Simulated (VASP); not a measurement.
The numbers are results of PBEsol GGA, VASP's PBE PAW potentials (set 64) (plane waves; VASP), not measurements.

The input files of a VASP run:

**INCAR**
```
ISIF = 2
LMAXMIX = 4   ! l cut-off of mixed one-centre charges
ALGO = Normal   ! blocked Davidson
LREAL = .FALSE.
ISMEAR = 1   ! Methfessel-Paxton
EDIFF = 1E-7   ! SCF stop (eV)
LWAVE = .FALSE.
MAGMOM = 2*2.8 2*-0.1
ISPIN = 2
LCHARG = .FALSE.
PREC = Accurate
SIGMA = 0.1
ENCUT = 480   ! plane-wave cut-off (eV)
LORBIT = 10
SYSTEM = MnSb
LASPH = .TRUE.
NELM = 100   ! most electronic steps
GGA = PS   ! PBEsol
```

File POSCAR:
```
MnSb
1
    1.9890044047    -3.4450567586     0.0000000000
    1.9890044047     3.4450567586    -0.0000000000
    0.0000000000    -0.0000000000     5.4379427201
Mn Sb
2 2
Direct
  0.0000000000   0.0000000000   0.5000000000
  0.0000000000   0.0000000000   0.0000000000
  0.3333330000   0.6666670000   0.2500000000
  0.6666670000   0.3333330000   0.7500000000
```

**KPOINTS**
```
Automatic
0
Gamma
  8 8 6
```

POTCAR, in this order: Mn_pv Sb (PBE.64 set). Program: vasp_std.

What VASP printed:

### OSZICAR
```
       N       E                     dE             d eps       ncg     rms          rms(c)
DAV:   1     0.307687968803E+03    0.30769E+03   -0.18262E+04  4520   0.138E+03
DAV:   2    -0.133316562730E+02   -0.32102E+03   -0.31086E+03  4091   0.392E+02
DAV:   3    -0.302534735067E+02   -0.16922E+02   -0.16371E+02  4773   0.980E+01
DAV:   4    -0.306423312572E+02   -0.38886E+00   -0.38632E+00  4458   0.144E+01
DAV:   5    -0.306498185944E+02   -0.74873E-02   -0.74860E-02  4639   0.237E+00    0.163E+01
DAV:   6    -0.318603508827E+02   -0.12105E+01   -0.37373E+01  4344   0.608E+01    0.192E+01
DAV:   7    -0.284726487654E+02    0.33877E+01   -0.15427E+01  4196   0.421E+01    0.614E+00
DAV:   8    -0.285135795403E+02   -0.40931E-01   -0.77399E-01  4152   0.476E+00    0.257E+00
DAV:   9    -0.284885598248E+02    0.25020E-01   -0.17500E-01  4262   0.375E+00    0.911E-01
DAV:  10    -0.284899674156E+02   -0.14076E-02   -0.11648E-02  4388   0.855E-01    0.581E-01
DAV:  11    -0.284896888603E+02    0.27856E-03   -0.69950E-04  4501   0.218E-01    0.319E-01
DAV:  12    -0.284896633054E+02    0.25555E-04   -0.34531E-04  4600   0.166E-01    0.153E-01
DAV:  13    -0.284896652224E+02   -0.19170E-05   -0.90729E-05  4448   0.739E-02    0.789E-02
DAV:  14    -0.284896621468E+02    0.30756E-05   -0.19133E-05  4339   0.383E-02    0.200E-02
DAV:  15    -0.284896619113E+02    0.23554E-06   -0.11705E-06  4321   0.994E-03    0.684E-03
DAV:  16    -0.284896615589E+02    0.35237E-06   -0.12270E-07  2230   0.261E-03    0.145E-03
DAV:  17    -0.284896615038E+02    0.55124E-07   -0.35918E-08  2065   0.181E-03
   1 F= -.28489662E+02 E0= -.28489718E+02  d E =0.168974E-03  mag=     5.5799
```

File OUTCAR:
```
------------------------ aborting loop because EDIFF is reached ----------------------------------------
  FORCE on cell =-STRESS in cart. coord.  units (eV):
  Direction    XX          YY          ZZ          XY          YZ          ZX
  --------------------------------------------------------------------------------------
  Total        0.1249351      0.1249351      0.1603216      0.0000000      0.0000000     -0.0000000
  in kB        2.6859520      2.6859521      3.4467198      0.0000000      0.0000000     -0.0000000
  external PRESSURE =       2.9395413 kB  Pullay stress =       0.0000000 kB
  volume of cell :       74.52
      direct lattice vectors                 reciprocal lattice vectors
     1.989004405 -3.445056759  0.000000000     0.251382048 -0.145135490  0.000000000
     1.989004405  3.445056759  0.000000000     0.251382048  0.145135490  0.000000000
     0.000000000  0.000000000  5.437942720     0.000000000  0.000000000  0.183893073
 POSITION                                       TOTAL-FORCE (eV/Angst)
 -----------------------------------------------------------------------------------
      0.00000      0.00000      2.71897        -0.000000      0.000000      0.000000
      0.00000      0.00000      0.00000        -0.000000      0.000000      0.000000
      1.98900      1.14835      1.35949         0.000000      0.000000     -0.000000
      1.98900     -1.14835      4.07846         0.000000     -0.000000      0.000000
 -----------------------------------------------------------------------------------
    total drift:                                0.000000      0.000000      0.000000
  FREE ENERGIE OF THE ION-ELECTRON SYSTEM (eV)
  ---------------------------------------------------
  free  energy   TOTEN  =       -28.4896615038 eV

  energy  without entropy=      -28.4898304781  energy(sigma->0) =      -28.48971783

 total charge

# of ion       s       p       d       tot
------------------------------------------
    1        0.303   6.269   5.149  11.720
    2        0.303   6.269   5.149  11.720
    3        1.120   1.320   0.064   2.505
    4        1.120   1.320   0.064   2.505
--------------------------------------------------
tot          2.846  15.178  10.426  28.450

 magnetization (x)

# of ion       s       p       d       tot
------------------------------------------
    1        0.027   0.028   2.768   2.822
    2        0.027   0.028   2.768   2.822
    3       -0.006  -0.110   0.006  -0.109
    4       -0.006  -0.110   0.006  -0.109
--------------------------------------------------
tot          0.042  -0.164   5.548   5.426
```
(Selected blocks of OUTCAR.)

The compound is MnSb in the NiAs type structure. It was relaxed first, which changed the volume by -13 %.
